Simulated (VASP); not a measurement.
All values below come from PBE GGA, VASP's PBE PAW potentials (set 64) (plane waves; VASP).

A VASP calculation is set up with these files.

KPOINTS:
```
Automatic mesh
0
Gamma
4 4 2
0 0 0
```

**INCAR**
```
ALGO = Normal
EDIFF = 1E-6
ENCUT = 300
GGA = PE
ISIF = 2
ISMEAR = -1
ISPIN = 2
LASPH = .TRUE.
LCHARG = .FALSE.
LMAXMIX = 4
LORBIT = 11
LREAL = .FALSE.
LWAVE = .FALSE.
NELM = 100
PREC = Accurate
SIGMA = 0.1
SYSTEM = Y
```

**POSCAR**
```
Y
1
    3.6524050000     0.0000000000     0.0000000000
   -1.8262020000     3.1630750000     0.0000000000
    0.0000000000     0.0000000000     5.8950340000
Y
2
Direct
  0.3333330000   0.6666670000   0.2500000000
  0.6666670000   0.3333330000   0.7500000000
```

POTCAR, in this order: Y_sv (PBE.64 set). Program: vasp_std. The INCAR's line for the spin-polarised start is left out here.

Output

OUTCAR:
```
 ion  position               nearest neighbor table
   1  0.333  0.667  0.250-   2 3.62   2 3.62   2 3.62   2 3.62   2 3.62   2 3.62
   2  0.667  0.333  0.750-   1 3.62   1 3.62   1 3.62   1 3.62   1 3.62   1 3.62
  LATTYP: Found a hexagonal cell.
 ALAT       =     3.6524050000
 C/A-ratio  =     1.6140143275
 Subroutine PRICEL returns:
 Original cell was already a primitive cell.
 Subroutine GETGRP returns: Found 24 space group operations
The static configuration has the point symmetry D_3d.
 The point group associated with its full space group is D_6h.
The dynamic configuration has the point symmetry D_3d.
The overall configuration has the point symmetry D_3d.
 Subroutine INISYM returns: Found 24 space group operations
 Subroutine IBZKPT returns following result:
 Found      8 irreducible k-points:

 Following reciprocal coordinates:
            Coordinates               Weight
  0.000000  0.000000  0.000000      1.000000
  0.250000  0.000000  0.000000      6.000000
  0.500000  0.000000  0.000000      3.000000
  0.250000  0.250000  0.000000      6.000000
  0.000000  0.000000  0.500000      1.000000
  0.250000  0.000000  0.500000      6.000000
  0.500000  0.000000  0.500000      3.000000
  0.250000  0.250000  0.500000      6.000000
   k-points           NKPTS =      8   k-points in BZ     NKDIM =      8   number of bands    NBANDS=     16
   number of dos      NEDOS =    301   number of ions     NIONS =      2
   total plane-waves  NPLWV =  20736
   dimension x,y,z NGX =    24 NGY =   24 NGZ =   36
   dimension x,y,z NGXF=    48 NGYF=   48 NGZF=   72
   ions per type =               2
   PREC   = accura    normal or accurate (medium, high low for compatibility)
   ISTART =      0    job   : 0-new  1-cont  2-samecut
   ICHARG =      2    charge: 1-file 2-atom 10-const
   ISPIN  =      2    spin polarized calculation?
   LNONCOLLINEAR =      F non collinear calculations
   LSORBIT =      F    spin-orbit coupling
   INIWAV =      1    electr: 0-lowe 1-rand  2-diag
   ENCUT  =  300.0 eV  22.05 Ry    4.70 a.u.   5.16  5.16  8.33*2*pi/ulx,y,z
   NELM   =    100;   NELMIN=  2; NELMDL= -5     # of ELM steps
   EDIFF  = 0.1E-05   stopping-criterion for ELM
   LREAL  =      F    real-space projection
   NLSPLINE    = F    spline interpolate recip. space projectors
   LMAXMIX     =    4 max onsite mixed and CHGCAR
   VOSKOWN=      0    Vosko Wilk Nusair interpolation
   EDIFFG = 0.1E-04   stopping-criterion for IOM
   NSW    =      0    number of steps for IOM
   NBLOCK =      1;   KBLOCK =      1    inner block; outer block
   IBRION =     -1    ionic relax: 0-MD 1-quasi-New 2-CG
   NFREE  =      0    steps in history (QN), initial steepest desc. (CG)
   ISIF   =      2    stress and relaxation
   ISYM   =      2    0-nonsym 1-usesym 2-fastsym
   TEIN   =    0.0    initial temperature
   TEBEG  =    0.0;   TEEND  =   0.0 temperature during run
   SMASS  =  -3.00    Nose mass-parameter (am)
   PSTRESS=    0.0 pullay stress
   NELECT =      22.0000    total number of electrons
   EFERMI =   0.00;   METHOD = LEGACY
   ISMEAR =    -1;   SIGMA  =   0.10  broadening in eV -4-tet -1-fermi 0-gaus
   IALGO  =     38    algorithm
   LDIAG  =      T    sub-space diagonalisation (order eigenvalues)
   IMIX   =      4    mixing-type and parameters
     AMIX     =   0.40;   BMIX     =  1.00
     AMIX_MAG =   1.60;   BMIX_MAG =  1.00
     AMIN     =   0.10
   GGA     = PE    functional components
   VOSKOWN =     0    Vosko Wilk Nusair interpolation
   LHFCALC =     F    Hartree Fock is set to
   LHFONE  =     F    Hartree Fock one center treatment
   AEXX    =    0.0000 exact exchange contribution
   IVDW    =     0    specifies the selected vdW correction
   LEPSILON=     F    determine dielectric tensor
   LRPA    =     F    only Hartree local field effects (RPA)
...
```

**OSZICAR**
```
       N       E                     dE             d eps       ncg     rms          rms(c)
DAV:   1     0.693169883032E+02    0.69317E+02   -0.88514E+03   512   0.886E+02
DAV:   2    -0.658251852148E+01   -0.75900E+02   -0.75044E+02   664   0.216E+02
DAV:   3    -0.129494668762E+02   -0.63669E+01   -0.63166E+01   952   0.388E+01
DAV:   4    -0.130652702644E+02   -0.11580E+00   -0.11576E+00   592   0.578E+00
DAV:   5    -0.130673846843E+02   -0.21144E-02   -0.21144E-02   744   0.662E-01    0.342E+01
DAV:   6    -0.129172093258E+02    0.15018E+00   -0.76994E-01   544   0.470E+00    0.207E+01
DAV:   7    -0.127894614942E+02    0.12775E+00   -0.82078E-01   600   0.524E+00    0.685E+00
DAV:   8    -0.128784105329E+02   -0.88949E-01   -0.20140E-01   648   0.265E+00    0.209E+00
DAV:   9    -0.128769119763E+02    0.14986E-02   -0.33442E-02   616   0.953E-01    0.762E-01
DAV:  10    -0.128780027392E+02   -0.10908E-02   -0.24055E-02   584   0.874E-01    0.288E-01
DAV:  11    -0.128790875220E+02   -0.10848E-02   -0.28433E-03   680   0.308E-01    0.267E-01
DAV:  12    -0.128796303255E+02   -0.54280E-03   -0.64115E-04   736   0.126E-01    0.240E-01
DAV:  13    -0.128802441093E+02   -0.61378E-03   -0.18536E-03   536   0.140E-01    0.885E-02
DAV:  14    -0.128806722066E+02   -0.42810E-03   -0.14981E-03   576   0.117E-01    0.167E-01
DAV:  15    -0.128808604612E+02   -0.18825E-03   -0.61292E-04   632   0.711E-02    0.132E-01
DAV:  16    -0.128810224929E+02   -0.16203E-03   -0.76043E-04   552   0.815E-02    0.582E-02
DAV:  17    -0.128811255524E+02   -0.10306E-03   -0.64075E-04   544   0.721E-02    0.474E-02
DAV:  18    -0.128812200536E+02   -0.94501E-04   -0.14118E-03   536   0.105E-01    0.404E-02
DAV:  19    -0.128812498699E+02   -0.29816E-04   -0.37972E-04   624   0.566E-02    0.357E-02
DAV:  20    -0.128812591083E+02   -0.92384E-05   -0.60804E-05   520   0.232E-02    0.305E-02
DAV:  21    -0.128812679127E+02   -0.88045E-05   -0.85725E-05   552   0.264E-02    0.227E-02
DAV:  22    -0.128812830347E+02   -0.15122E-04   -0.52113E-04   536   0.638E-02    0.132E-02
DAV:  23    -0.128812832623E+02   -0.22760E-06   -0.90841E-06   552   0.122E-02
   1 F= -.12881283E+02 E0= -.12817785E+02  d E =-.126997E+00  mag=     0.0661
```

**OUTCAR**
```
------------------------ aborting loop because EDIFF is reached ----------------------------------------
  FORCE on cell =-STRESS in cart. coord.  units (eV):
  Direction    XX          YY          ZZ          XY          YZ          ZX
  --------------------------------------------------------------------------------------
  Total       -0.2375599     -0.2375598     -0.7294885     -0.0000000      0.0000000      0.0000000
  in kB       -5.5886766     -5.5886748    -17.1614620     -0.0000009      0.0000000      0.0000000
  external PRESSURE =      -9.4462711 kB  Pullay stress =       0.0000000 kB
  volume of cell :       68.10
      direct lattice vectors                 reciprocal lattice vectors
     3.652405000  0.000000000  0.000000000     0.273792200  0.158073983  0.000000000
    -1.826202000  3.163075000  0.000000000     0.000000000  0.316148052  0.000000000
     0.000000000  0.000000000  5.895034000     0.000000000  0.000000000  0.169634306
 POSITION                                       TOTAL-FORCE (eV/Angst)
 -----------------------------------------------------------------------------------
     -0.00000      2.10872      1.47376        -0.000000      0.000000      0.000000
      1.82620      1.05436      4.42128         0.000000     -0.000000      0.000000
 -----------------------------------------------------------------------------------
    total drift:                                0.000212     -0.000122      0.000308
  FREE ENERGIE OF THE ION-ELECTRON SYSTEM (eV)
  ---------------------------------------------------
  free  energy   TOTEN  =       -12.8812832623 eV

  energy  without entropy=      -12.7542860881  energy(sigma->0) =      -12.81778468

 total charge

# of ion       s       p       d       f       tot
--------------------------------------------------
    1        2.271   6.233   0.873   0.005   9.382
    2        2.271   6.233   0.873   0.005   9.382
--------------------------------------------------
tot          4.541  12.467   1.745   0.011  18.764

 magnetization (x)

# of ion       s       p       d       f       tot
--------------------------------------------------
    1        0.000   0.008   0.016   0.000   0.024
    2        0.000   0.008   0.016   0.000   0.024
--------------------------------------------------
tot          0.001   0.015   0.032   0.000   0.048
```
(Selected blocks of OUTCAR.)

At this cut-off the stress carries a Pulay error, which pulls relaxed volumes low.  The run has a spin-polarised start. The small moment left at the end (0.07 μB per cell) is no sign of magnetic order: yttrium is a paramagnetic metal, and the k-mesh here is too coarse to settle so small a moment.

The structure comes from a computed database's Y entry; how it stands against other phases isn't given here. This is hcp yttrium, in a cell that was not relaxed at this level and whose c/a of 1.614 is larger than the real metal's. The k-mesh is coarse (spacing up to 0.53 per Å, 2π included), so the numbers may not be converged in it. The run is one of a series of settings (KPOINTS 4×4×2 Γ-centred mesh against the base run), some of them coarse on purpose.
